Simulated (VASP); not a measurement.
```
SnO
1.0
    3.89491     0.00000     0.00000
    0.00000     3.81889     0.00000
    0.00000     0.00000     4.72915
Sn O
2 2
Direct
  0.50000   0.00000   0.76200
  0.00000   0.50000   0.23800
  0.50000   0.50000   0.00000
  0.00761   0.00000   0.00000
```

The base run (VASP): PBE GGA, plane waves, VASP's PBE PAW potentials (set 64). Run with 520 eV cut-off, 5×5×4 Γ-centred mesh, Gaussian smearing of 0.050 eV, potentials Sn_d O.

One setting is varied; ΔE counts from the base run. The base run took about 70 core-seconds. Times come from single runs on busy shared machines, so they are rough: good to a factor of about 2.

Pressures at a finite cut-off, here 520 eV, hold a Pulay part, which this task's highest cut-off puts under 0.2 GPa.

```
setting                            cost over the base run  electronic steps  ΔE (meV/atom)  pressure (GPa)
---------------------------------  ----------------------  ----------------  -------------  --------------
KPOINTS 2×2×2 Monkhorst-Pack mesh               about 1/4                14           43.1            4.24
KPOINTS 5×5×4 Monkhorst-Pack mesh    within a factor of 2                15           -0.1            3.47
base run                                        reference                15            0.0            3.48
KPOINTS 6×6×5 Monkhorst-Pack mesh    within a factor of 2                15           -0.5            3.43
KPOINTS 7×7×6 Monkhorst-Pack mesh           about 2 times                15           -0.6            3.44
```

Left out are runs that failed, have no time on record or changed the cell.

The compound is SnO in the litharge structure. The cell was not relaxed at this level, it is distorted from the ideal structure.
